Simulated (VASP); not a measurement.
VASP runs on CrPbO$_{3}$ (space group Pm-3m) share one base input (LDA (Ceperley-Alder, Perdew-Zunger), plane waves, VASP's LDA PAW potentials (set 64)) and change the settings named in each case.

KPOINTS:
```
Automatic mesh
0
Gamma
5 5 5
0 0 0
```

POSCAR:
```
CrPbO3
3.709730
  1.0000000000   0.0000000000   0.0000000000
  0.0000000000   1.0000000000   0.0000000000
  0.0000000000   0.0000000000   1.0000000000
Pb Cr O
1 1 3
Cartesian
  0.0000000000   0.0000000000   0.0000000000
  0.5000000000   0.5000000000   0.5000000000
  0.0000000000   0.5000000000   0.5000000000
  0.5000000000   0.5000000000   0.0000000000
  0.5000000000   0.0000000000   0.5000000000
```

INCAR:
```
SYSTEM=CrPbO3
PREC=Accurate; ENCUT=400; LREAL=.FALSE.
LASPH=.TRUE.
EDIFF=1E-6; NELM=100; ALGO=Normal
LMAXMIX=4
ISMEAR=-1; SIGMA=0.05
MAGMOM=0.0 3.0 3*0.0
ISPIN=2
ISIF=2
LWAVE=.FALSE.; LCHARG=.FALSE.; LORBIT=11
```

POTCAR, in this order: Pb_d Cr_pv O (LDA.64 set). Program: vasp_std.

| change | E(σ→0) (eV/atom) | pressure (GPa) | moment (μB) | −TS (eV) |
|---|---|---|---|---|
| base run | -7.9786 | 5.88 | 0.00 | -0.0083 |
| GGA = PS, POTCAR Pb_d Cr_pv O (PBE.64 set) | -7.4840 | 15.84 | 1.76 | -0.0347 |
| GGA_COMPAT = .FALSE., ISPIN removed, LNONCOLLINEAR = .TRUE., LSORBIT = .TRUE., MAGMOM = 0.0 0.0 0.0 0.0 0.0 3.0 0.0 0.0 0.0 0.0 0.0 0.0 0.0 0.0 0.0, program vasp_ncl | -8.0439 | 5.68 | - | -0.0083 |
| KPOINTS 7×7×7 Γ-centred mesh | -7.9711 | 6.93 | 0.90 | -0.0153 |
| LDAU = .TRUE., LDAUJ = 0 0 0, LDAUL = -1 2 -1, LDAUTYPE = 2, LDAUU = 0 5.0 0 | -7.0707 | 16.92 | 2.01 | -0.0169 |
 Energies of different potentials or functionals have different zeros.  Unless said otherwise, spin-orbit coupling is left out, though it shifts the bands of the heavy elements here. At 400 eV the pressure can carry a Pulay error. The 5×5×5 mesh is too coarse for the LDA moment, which is 0.00 μB there and 0.90 μB on the 7×7×7 mesh, so the other rows' changes in moment and pressure against the base run aren't converged effects of the functional or of U. With one Cr atom per cell, antiferromagnetic order was not tried.

Left out are runs that ran out of time, are held back, or changed the cell or the kind of run, fixed moments of cells without a moment, rows past the twelfth, gaps on odd meshes, pressures of charged cells and columns that move by less than the noise.

The structure was generated: CrPbO3 was put into an ordered model structure, which need not be its known phase. The cell was not relaxed at this level, its lattice was scaled by up to 2.5 %.
